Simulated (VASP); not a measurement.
## RbMgF3 (001), MgF2 faces, 3 units: relaxation and electronic structure

Wanted: how RbMgF3 (001), MgF2 faces, 3 units relaxes, and what it costs to take an electron out.

Calculated with VASP 6.6.1; PBE; plane waves and PAW (Mg, F, Rb_pv).

Most raw output is cut from this account.

### Step 1. Starting point

The cell holds 18 atoms: 4 Mg, 11 F and 3 Rb. Cell: a = 4.060 Å, b = 4.060 Å, c = 30.180 Å, α = 90.0°, β = 90.0°, γ = 90.0°. It derives from RbMgF3 (perovskite RbMgF3). Vacuum lies along c.

### Step 2. Surface relaxation

All atoms relax at the fixed cell.

Contents of INCAR:

```
SYSTEM = Rb3Mg4F11
PREC = Normal
ENCUT = 400
EDIFF = 1E-05
NELM = 120
ISMEAR = 0
SIGMA = 0.05
LREAL = Auto
ALGO = Fast
GGA = PE
NBANDS = 71
LORBIT = 11
LWAVE = .FALSE.
LCHARG = .FALSE.
KPAR = 4
LASPH = .TRUE.
IBRION = 2
NSW = 40
ISIF = 2
EDIFFG = -0.03
POTIM = 0.4
MAXMIX = 40
IDIPOL = 3
LDIPOL = .TRUE.
DIPOL = 0.5 0.5 0.5
```

Contents of POSCAR:

```
Rb3Mg4F11
1.0
    4.0600000000      0.0000000000      0.0000000000
    0.0000000000      4.0600000000      0.0000000000
    0.0000000000      0.0000000000     30.1800000000
Mg F Rb
4 11 3
Direct
    0.5000000000      0.5000000000      0.2982107356
    0.5000000000      0.5000000000      0.4327369119
    0.5000000000      0.5000000000      0.5672630881
    0.5000000000      0.5000000000      0.7017892644
    0.0000000000      0.5000000000      0.2982107356
    0.5000000000      0.0000000000      0.2982107356
    0.5000000000      0.5000000000      0.3654738237
    0.0000000000      0.5000000000      0.4327369119
    0.5000000000      0.0000000000      0.4327369119
    0.5000000000      0.5000000000      0.5000000000
    0.0000000000      0.5000000000      0.5672630881
    0.5000000000      0.0000000000      0.5672630881
    0.5000000000      0.5000000000      0.6345261763
    0.0000000000      0.5000000000      0.7017892644
    0.5000000000      0.0000000000      0.7017892644
    0.0000000000      0.0000000000      0.3654738237
    0.0000000000      0.0000000000      0.5000000000
    0.0000000000      0.0000000000      0.6345261763
```

Contents of KPOINTS:

```
Automatic mesh
0
Gamma
6 6 1
0 0 0
```

Potentials, in the order of the species: Mg, F and Rb_pv (PBE family, release 64).

Run with:

```sh
mpirun -np 4 vasp_std
```

Wall time 6.5 min (4 MPI ranks of Intel Xeon Platinum 8488C (Sapphire Rapids), shared host); peak memory 1.5 GiB.

The gap is read on the k-mesh alone, so it is an upper bound where the band edges lie off the mesh. The run keeps the 16 symmetry operations of its start, so it cannot find a distortion of lower symmetry.

Relaxation path (22 of 23):

```tsv
step	energy less that of the first step (eV)	largest force (eV/Å)
1	0.0000	1.0041
2	-0.1021	0.4148
3	-0.1329	0.3341
4	-0.1498	0.1821
5	-0.1572	0.2101
6	-0.1573	0.1683
7	-0.1638	0.1268
8	-0.1668	0.1710
9	-0.1735	0.1438
10	-0.1877	0.0984
11	-0.1863	0.2865
13	-0.1970	0.1821
14	-0.2079	0.1569
15	-0.2224	0.1086
16	-0.2139	0.2500
17	-0.2241	0.1553
18	-0.2246	0.1420
19	-0.2293	0.0820
20	-0.2321	0.0975
21	-0.2347	0.0554
22	-0.2347	0.0491
23	-0.2356	0.0247
```

The atoms that moved most (Å):

```tsv
atom	dx	dy	dz	length
F6	0.000	0.000	-0.273	0.273
F5	0.000	0.000	-0.273	0.273
F14	0.000	0.000	0.273	0.273
F15	0.000	0.000	0.273	0.273
Rb16	0.000	0.000	-0.194	0.194
Rb18	0.000	0.000	0.194	0.194
F7	0.000	0.000	-0.124	0.124
F13	0.000	0.000	0.124	0.124
```

Final coordinates:

```xyz
18
Lattice="4.0600 0.0000 0.0000 0.0000 4.0600 0.0000 0.0000 0.0000 30.1800" Properties=species:S:1:pos:R:3
Mg    2.0300    2.0300    8.8796
Mg    2.0300    2.0300   12.9998
Mg    2.0300    2.0300   17.1802
Mg    2.0300    2.0300   21.3004
F     0.0000    2.0300    8.7272
F     2.0300    0.0000    8.7272
F     2.0300    2.0300   10.9057
F     0.0000    2.0300   12.9877
F     2.0300    0.0000   12.9877
F     2.0300    2.0300   15.0900
F     0.0000    2.0300   17.1923
F     2.0300    0.0000   17.1923
F     2.0300    2.0300   19.2743
F     0.0000    2.0300   21.4528
F     2.0300    0.0000   21.4528
Rb    0.0000    0.0000   10.8365
Rb    0.0000    0.0000   15.0900
Rb    0.0000    0.0000   19.3435
```

This step gave:

| Property | Result |
| --- | --- |
| electronic cycles | 191 |
| electrons | 106 |
| free energy (TOTEN) | -86.9956 eV |
| Fermi energy | -4.748 eV |
| metallic | no |
| dipole moment | 0, 0, 0 e·Å |
| gap on the k-mesh | 5.963 eV |
| least direct gap on the k-mesh | 6.431 eV |

The run ended after 23 ionic steps, 0.236 eV below its first step, once the forces on the free atoms met EDIFFG = -0.03.

### Step 3. Potential and states of the slab

A static run writes the electrostatic potential without exchange and correlation (LVHAR), which is flat in the vacuum and gives the level to count from. The dipole correction cancels the field that unlike faces would set up across the vacuum.

Contents of INCAR:

```
SYSTEM = Rb3Mg4F11
PREC = Normal
ENCUT = 400
EDIFF = 1E-06
NELM = 120
ISMEAR = 0
SIGMA = 0.05
LREAL = Auto
ALGO = Fast
GGA = PE
NBANDS = 93
LORBIT = 11
LWAVE = .FALSE.
LCHARG = .TRUE.
LASPH = .TRUE.
IDIPOL = 3
LDIPOL = .TRUE.
DIPOL = 0.5 0.5 0.5
LVHAR = .TRUE.
LVACPOTAV = .TRUE.
LELF = .TRUE.
NEDOS = 1500
```

Contents of POSCAR:

```
Rb3Mg4F11
1.0
    4.0600000000      0.0000000000      0.0000000000
    0.0000000000      4.0600000000      0.0000000000
    0.0000000000      0.0000000000     30.1800000000
Mg F Rb
4 11 3
Direct
    0.5000000000      0.5000000000      0.2942207862
    0.5000000000      0.5000000000      0.4307408357
    0.5000000000      0.5000000000      0.5692591643
    0.5000000000      0.5000000000      0.7057792138
    0.0000000000      0.5000000000      0.2891703468
    0.5000000000      0.0000000000      0.2891703468
    0.5000000000      0.5000000000      0.3613547643
    0.0000000000      0.5000000000      0.4303424379
    0.5000000000      0.0000000000      0.4303424379
    0.5000000000      0.5000000000      0.5000000000
    0.0000000000      0.5000000000      0.5696575621
    0.5000000000      0.0000000000      0.5696575621
    0.5000000000      0.5000000000      0.6386452357
    0.0000000000      0.5000000000      0.7108296532
    0.5000000000      0.0000000000      0.7108296532
    0.0000000000      0.0000000000      0.3590622571
    0.0000000000      0.0000000000      0.5000000000
    0.0000000000      0.0000000000      0.6409377429
```

KPOINTS is that of step 2.

Run with:

```sh
mpirun -np 4 vasp_std
```

It took 54 s on 4 MPI ranks; peak memory 0.74 GiB.

Numbers from this step:

| Property | Result |
| --- | --- |
| electronic cycles | 23 |
| Fermi energy | -4.770 eV |
| vacuum levels | 2.501, 2.501 eV |
| ionisation potentials of the upper and lower face | 7.506, 7.506 eV |
| electron affinities of the upper and lower face | 1.541, 1.541 eV |
| gap on the k-mesh | 5.965 eV |
| least direct gap on the k-mesh | 6.433 eV |

The density of states has structure finer than the step of the table below, so its rows give means over 1 eV, whole bins alone (the curve runs from -12.0 to 13.9 eV). Peaks (eV: height): total -6.8: 50.0, -2.2: 27.9, -1.2: 39.1, -0.8: 44.7; Mg s 8.8: 0.512, 9.7: 0.965, 12.9: 0.451, 13.7: 0.986; Mg p -2.3: 0.62, 10.2: 0.381, 10.4: 0.343, 10.7: 0.372; F s 9.7: 0.696, 10.2: 0.471, 10.4: 0.504, 10.7: 0.355; F p -2.2: 19.6, -1.2: 29.5, -0.8: 34.9.

Means over bins of 0.109 eV. The density of states by energy, zero at the valence-band top; means over each step; 7 of 8 lines; values in states/eV/cell:

```tsv
energy (eV)	total	Mg s	Mg p	F s	F p	Rb s	Rb p
-8	9.1e-5	0	0	0	0	0	8.2e-5
-7	18.0	0.00111	0.00382	0.0578	0.325	0.00148	17.0
-6	2.3e-4	0	0	0	0	0	2.3e-4
-5	0	0	0	0	0	0	0
-4	1.87	0.125	0.0148	0.00518	1.15	3.2e-4	1.7e-4
-3	7.66	0.230	0.161	0.0148	5.05	0.00615	0.0761
-2	21.9	0.0438	0.262	0.0199	15.6	0.145	0.498
-1	31.6	0.00967	0.0309	0.0141	24.0	0.0228	0.498
0	2.86	2.4e-4	0.00167	0.00137	2.29	5.4e-4	0.0138
1	0	0	0	0	0	0	0
2	0	0	0	0	0	0	0
3	0	0	0	0	0	0	0
4	0	0	0	0	0	0	0
5	0	0	0	0	0	0	0
6	0.550	0.0475	0.00412	0.0298	0.0170	0.0299	0.00587
7	1.93	0.132	0.0250	0.0808	0.105	0.0905	0.0334
8	3.00	0.176	0.0408	0.106	0.166	0.178	0.0804
9	5.64	0.254	0.0897	0.203	0.314	0.323	0.241
10	12.6	0.329	0.227	0.392	0.784	0.429	0.630
11	10.9	0.0786	0.228	0.185	0.714	0.216	0.539
12	17.2	0.136	0.227	0.0763	1.35	0.489	0.652
13	10.1	0.422	0.0976	0.0377	0.644	1.04	0.513
```

The planar average of the electrostatic potential oscillates, so the rows of the table below give means over windows of 1 Å about each position, cut where the curve ends. Its maxima inside the range that stand out by 2 % of the span (Å: eV): 10.2: 5.03, 11.7: 5.20, 14.4: 5.24, 15.8: 5.24, 18.5: 5.20, 20.0: 5.03. Its minima: 8.8: -4.44, 10.9: 2.22, 13.0: -5.08, 15.1: 2.30, 17.2: -5.08, 19.3: 2.22, 21.4: -4.44.

Zero at the Fermi level. Table of planar average of the electrostatic potential by height; means over each step:

height (Å), planar average of the electrostatic potential (eV) and a bar from the least value:
```
        0       7.27 ##############################
        1       7.27 ##############################
        2       7.27 ##############################
        3       7.27 ##############################
        4       7.27 ##############################
        5       7.27 ##############################
        6       7.27 ##############################
        7       7.17 ##############################
        8       4.14 #####################
        9      -1.62 ####
       10       4.40 #####################
       11       3.13 ##################
       12       4.16 #####################
       13      -2.85 
       14       4.17 #####################
       15       3.21 ##################
       16       4.60 ######################
       17      -2.33 ##
       18       3.10 ##################
       19       3.47 ###################
       20       4.36 #####################
       21      -0.38 #######
       22       2.31 ###############
       23       7.09 #############################
       24       7.26 ##############################
       25       7.27 ##############################
       26       7.27 ##############################
       27       7.27 ##############################
       28       7.27 ##############################
       29       7.27 ##############################
       30       7.27 ##############################
```

Density of states in the PAW spheres, an atom over height of the layer and energy from the Fermi level.

Values in states/eV, 22 rows by 10 columns, each cell a mean:
```
0.0 0.0 0.0 0.0 0.0 0.0 0.0 0.0 0.0 0.0
0.0 0.0 0.0 0.0 0.0 0.0 0.0 0.0 0.0 0.0
0.7 0.0 0.0 0.0 0.0 0.0 0.0 0.0 0.0 0.7
2.4 0.0 0.1 0.5 0.4 0.2 0.4 0.3 0.0 2.4
2.8 0.0 0.2 1.3 1.6 1.7 1.6 0.8 0.0 2.8
1.8 0.1 0.3 3.0 1.7 1.4 1.7 1.7 0.1 1.8
0.8 0.1 0.3 2.0 1.2 1.0 1.2 1.1 0.1 0.8
1.4 0.2 0.2 2.0 1.1 0.7 1.1 1.1 0.2 1.4
0.6 0.1 0.1 0.7 0.7 0.5 0.7 0.4 0.1 0.6
0.3 0.1 0.0 0.7 0.4 0.2 0.4 0.4 0.1 0.3
0.3 0.1 0.0 0.6 0.3 0.2 0.3 0.3 0.1 0.3
0.1 0.0 0.0 0.3 0.3 0.1 0.3 0.2 0.0 0.1
0.0 0.0 0.0 0.1 0.1 0.0 0.1 0.0 0.0 0.0
0.0 0.0 0.0 0.0 0.0 0.0 0.0 0.0 0.0 0.0
0.0 0.0 0.0 0.0 0.0 0.0 0.0 0.0 0.0 0.0
0.0 0.0 0.0 0.0 0.0 0.0 0.0 0.0 0.0 0.0
0.0 0.0 0.0 0.0 0.0 0.0 0.0 0.0 0.0 0.0
0.0 0.0 0.0 0.0 0.0 0.0 0.0 0.0 0.0 0.0
0.0 0.0 0.2 0.0 0.0 0.1 0.0 0.1 0.0 0.0
0.0 0.0 9.3 0.1 0.0 4.5 0.0 4.7 0.0 0.0
0.0 0.0 4.7 0.1 0.0 2.5 0.0 2.4 0.0 0.0
0.0 0.0 0.0 0.0 0.0 0.0 0.0 0.0 0.0 0.0
```
Columns: height of the layer (Å) from 8.7 to 21.5 (not evenly spaced); rows upwards: energy from the Fermi level (eV) from -7.9 to 0.5.

Valence density in the ca plane at fractional y = 0.500, with atoms of Mg and F within 0.2 Å of it. It is the smooth field of the valence electrons, not physical close to the nuclei.

Ten steps, logarithmic in the rise over the least value, from '0' (0 e/Å³) to '9' (11 e/Å³), each cell a mean:
```
00000000368862100001479841000013698620000014
00000000145531000001246521000001455310000012
00000000012211112211122211122211222111222111
00000000001101246531101001356421011012465310
00000000000001369852100012589731000014798520
00000000000001379963100012699741000014898520
00000000000001357742100002477631000013676420
00000000011111124321111111234311111111343211
00000000124421011111234321111101344210111012
00000000257752000001367631000002577520000013
00000001379963100001589851000013799731000014
```
Columns run along c (16.0 Å, from fractional 0.17 to 0.70 of the cell), rows up along a (4.1 Å). Atoms in or near the plane, at fractional coordinates: Mg at (0.29, 0.50), Mg at (0.43, 0.50), Mg at (0.57, 0.50), F at (0.29, 0.00), F at (0.36, 0.50), F at (0.43, 0.00), F at (0.50, 0.50), F at (0.57, 0.00), F at (0.64, 0.50).

ELF in the ca plane at fractional y = 0.500, with atoms of Mg and F within 0.2 Å of it. It is the smooth field of the valence electrons, not physical close to the nuclei.

Ten even steps from '0' (0.00 × 1e-1) to '9' (8.05 × 1e-1), each cell a mean:
```
99898200001799996100003898996500000000000000
79995001100489973001001599985431000000000000
26741035631146630146520157753300000000000000
01210389984101101599972012332200000000000000
00002799897300004898996100221200000000000000
10003898798400015997897200005400000000000000
00001599996100002799984000322200000000000000
14420158862025410368741035542230000000000000
58973012310268851013300379874300000000000000
99997100001699995000002799996420000000000000
98799300002897897100003897896610000000000000
```
Columns run along c (16.0 Å, from fractional 0.41 to 0.94 of the cell), rows up along a (4.1 Å). Atoms in or near the plane, at fractional coordinates: Mg at (0.43, 0.50), Mg at (0.57, 0.50), Mg at (0.71, 0.50), F at (0.43, 0.00), F at (0.50, 0.50), F at (0.57, 0.00), F at (0.64, 0.50), F at (0.71, 0.00).

Electrostatic potential energy in the ca plane at fractional y = 0.500, with atoms of Mg and F within 0.2 Å of it. With pseudopotentials it is smooth inside the atoms' cores, unlike the true potential.

Values in eV, 6 rows by 16 columns, each cell a mean:
```
  3   3   3 -15 -14   1   1  -8 -22   1   1  -3 -26   1   1   1
  2   2   1  -5  -7   0   0  -4  -8   0   0  -3  -9   0   0  -2
  2   2  -1 -17 -21 -18 -30 -14 -22 -13 -36 -11 -24  -9 -41 -10
  2   2   0 -14 -19 -12 -20 -12 -19  -8 -24  -9 -21  -6 -27  -8
  2   2   2  -3  -4   1   1  -2  -5   1   2  -1  -6   0   1  -1
  3   3   3 -22 -21   1   1 -12 -31   1   1  -5 -38   1   1   1
```
Columns run along c (16.0 Å, from fractional 0.17 to 0.70 of the cell; values clipped at the 3rd and 97th percentile), rows up along a (4.1 Å). Atoms in or near the plane, at fractional coordinates: Mg at (0.29, 0.50), Mg at (0.43, 0.50), Mg at (0.57, 0.50), F at (0.29, 0.00), F at (0.36, 0.50), F at (0.43, 0.00), F at (0.50, 0.50), F at (0.57, 0.00), F at (0.64, 0.50).

The map of layer states is cut here 0.5 eV above the Fermi level, so it leaves out the states above that.

The vacuum level lies 7.51 eV above the highest filled level at the upper face; both faces agree, as the slab has next to no dipole.

The program found no field-free point at its default tolerance, and its printed vacuum level lies off the flat part of the planar average, by -0.01 eV at the upper face; the levels here are read from the flat part.

### Step 4. The slab in a field, field -0.1

A field across the slab, with the atoms held, gives the electronic response: the dipole changes linearly with the field, and the energy has a linear term from the slab's own dipole and a quadratic one from its polarisability.

Contents of INCAR:

```
SYSTEM = Rb3Mg4F11
PREC = Normal
ENCUT = 400
EDIFF = 1E-06
NELM = 120
ISMEAR = 0
SIGMA = 0.05
LREAL = Auto
ALGO = Fast
GGA = PE
NBANDS = 71
LORBIT = 11
LWAVE = .FALSE.
LCHARG = .FALSE.
KPAR = 4
LASPH = .TRUE.
IDIPOL = 3
LDIPOL = .TRUE.
DIPOL = 0.5 0.5 0.5
EFIELD = -0.1
LVHAR = .TRUE.
```

POSCAR is that of step 3.

KPOINTS is that of step 3.

Run with:

```sh
mpirun -np 4 vasp_std
```

Run time: 46 s. Hardware: 4 MPI ranks; peak memory 1.3 GiB; 3 min of CPU time.

This step gave:

- electronic cycles: 24
- free energy (TOTEN): -86.9994 eV
- Fermi energy: -4.458 eV
- dipole moment: 0, 0, -0.07514 e·Å
- gap on the k-mesh: 5.349 eV
- least direct gap on the k-mesh: 5.818 eV

The planar average of the electrostatic potential oscillates, so the rows of the table below give means over windows of 1 Å about each position, cut where the curve ends. Its maxima inside the range that stand out by 2 % of the span (Å: eV): 6.7: 6.51, 10.2: 4.50, 11.7: 4.72, 14.4: 4.90, 15.8: 4.95, 18.6: 5.05, 20.0: 4.93, 29.8: 8.02. Its minima: 0.4: 5.90, 8.8: -5.04, 10.9: 1.71, 13.0: -5.49, 15.1: 1.99, 17.2: -5.29, 19.3: 2.10, 21.4: -4.47.

Zero at the Fermi level. Planar average of the electrostatic potential against height; means over each step:

```tsv
height (Å)	planar average of the electrostatic potential (eV)
0	6.21
1	5.96
2	6.06
3	6.16
4	6.26
5	6.36
6	6.46
7	6.46
8	3.51
9	-2.20
10	3.86
11	2.63
12	3.71
13	-3.26
14	3.81
15	2.89
16	4.33
17	-2.55
18	2.92
19	3.34
20	4.27
21	-0.427
22	2.31
23	7.17
24	7.43
25	7.54
26	7.64
27	7.74
28	7.84
29	7.94
30	7.89
```

Force by atom:

```tsv
atom	x (eV/Å)	y (eV/Å)	z (eV/Å)	size
Mg1	0.000	0.000	0.103	0.103
Mg2	0.000	0.000	0.087	0.087
Mg3	0.000	0.000	0.104	0.104
Mg4	0.000	0.000	0.083	0.083
F5	0.000	0.000	-0.028	0.028
F6	0.000	0.000	-0.028	0.028
F7	0.000	0.000	-0.073	0.073
F8	0.000	0.000	-0.048	0.048
F9	0.000	0.000	-0.048	0.048
F10	0.000	0.000	-0.057	0.057
F11	0.000	0.000	-0.047	0.047
F12	0.000	0.000	-0.047	0.047
F13	0.000	0.000	-0.041	0.041
F14	0.000	0.000	-0.066	0.066
F15	0.000	0.000	-0.066	0.066
Rb16	0.000	0.000	0.033	0.033
Rb17	0.000	0.000	0.056	0.056
Rb18	0.000	0.000	0.081	0.081
```

VASP counts the dipole in electrons times Å, so a positive number points the physical dipole along −c. A positive EFIELD is likewise a physical field along −c.

Energy at zero smearing: -86.99939 eV.

### Step 5. The slab in a field, field 0.1

INCAR, as its differences from that of step 4:

```diff
@@ -19,3 +19,3 @@
 DIPOL = 0.5 0.5 0.5
-EFIELD = -0.1
+EFIELD = 0.1
 LVHAR = .TRUE.
```

POSCAR is that of step 4.

KPOINTS is that of step 4.

Run with:

```sh
mpirun -np 4 vasp_std
```

The job ended after 46 s (4 MPI ranks; peak memory 1.3 GiB; 3 min of CPU time).

This step gave:

| Quantity | Value |
| --- | --- |
| Fermi energy | -4.422 eV |
| dipole moment | 0, 0, 0.07514 e·Å |

Energy at zero smearing: -86.99939 eV.

### Step 6. Derived quantities

This step: slab, PBE; plane waves and PAW (VASP 6.6.1).

Derived from the runs above.

Numbers from this step:

| Property | Result |
| --- | --- |
| polarisability per area of the slab or monolayer | 0.6564 Å |
| ionisation potential at the upper face | 7.506 eV |

VASP counts both for electrons: a positive EFIELD is a field along -c, and a positive dipole, in electrons times A, points along -c. Field, by row:

```tsv
EFIELD (eV/Å)	dipole along z (e Å)	energy change (eV)
-0.1	-0.07514	-0.003756
0	0	0
0.1	0.07514	-0.003756
```

The polarisability is the slope of the dipole against the field, as a volume for each unit of area.

### Step 7. Slab, other settings: LMAXMIX = 4

This step: PBE; plane waves and PAW (Mg, F, Rb_pv) (VASP 6.6.1).

The run is repeated with some settings moved, to see what they change.

INCAR, as its differences from that of step 5:

```diff
@@ -19,3 +19,4 @@
 DIPOL = 0.5 0.5 0.5
-EFIELD = 0.1
 LVHAR = .TRUE.
+LVACPOTAV = .TRUE.
+LMAXMIX = 4
```

POSCAR is that of step 5.

KPOINTS is that of step 5.

Run with:

```sh
mpirun -np 4 vasp_std
```

Wall time 46 s (4 MPI ranks); peak memory 1.3 GiB.

LMAXMIX acts on the way to self-consistency or on speed; a fully converged result doesn't depend on them, though slow mixing can meet EDIFF with the stress still off.

This step gave:

- free energy (TOTEN): -86.9956 eV
- Fermi energy: -4.790 eV
- dipole moment: 0, 0, 0 e·Å
- vacuum levels: 2.491, 2.491 eV
- gap on the k-mesh: 5.965 eV
- least direct gap on the k-mesh: 6.433 eV

Settings moved on purpose: LMAXMIX = 4.

Against the run that it repeats, NBANDS also differs.

The two runs compared:

```tsv
quantity	this run	the run it repeats	difference
energy at zero smearing (eV)	-86.996	-86.996	-1.2e-7
free energy (TOTEN) (eV)	-86.996	-86.996	-1.2e-7
Fermi energy (eV)	-4.7898	-4.7697	-0.0201
gap on the k-mesh (eV)	5.9654	5.9653	1.0e-4
electronic cycles	24	23	1
```

The energy stays within 0.1 meV an atom.

### Step 8. All levels side by side

Times are for 4 MPI ranks of Intel Xeon Platinum 8488C (Sapphire Rapids), shared host. Results by setting:

```tsv
no.	run	electronic cycles	bands	VBM (eV)	CBM (eV)	gap on the k-mesh (eV)	time	memory (GiB)
1	work function of the clean slab	23	96	-5.005	0.9601	5.965	54 s	0.74
2	field series	24	71	-4.718	0.6313	5.349	46 s	1.3
3	field series	24	71	-4.718	0.6313	5.349	46 s	1.3
4	slab, other settings	24	71	-5.005	0.9602	5.965	46 s	1.3
```

### Step 9. Outcome

```json
{"ionisation potential of the clean slab": "7.51 eV", "polarisability per area of the slab or monolayer": "0.656 Å"}
```

In words: The ionisation potential is 7.51 eV at both faces. The slab's composition differs from the bulk's (RbMgF3). The atom that ends on top (F) moved outwards by 0.27 Å, counted from the mean of all atoms. Semilocal band edges put the ionisation potential too low and the gap too small. The cell in the plane was kept as given and was not relaxed here. The slab has a gap, so the level below the vacuum is counted from the highest filled level.

[Lines on the potential files, build, host, timing and source positions are cut from VASP's logs without a mark.]

[Logs are printed without paths, hosts, clocks, repeated set-up lines and the standing remarks that a program may print on its own settings, such as how far it seeks lower states.]

[Hosts, paths, dates, database ids (printed as entryN), source tags and the programs' standing remarks are cut or masked in the printed files.]

[Runs that stopped without an error message from VASP are left out.]

[In band tables of VASP the shares of atoms and orbitals are scaled to a sum of 1 inside the atoms' spheres.]
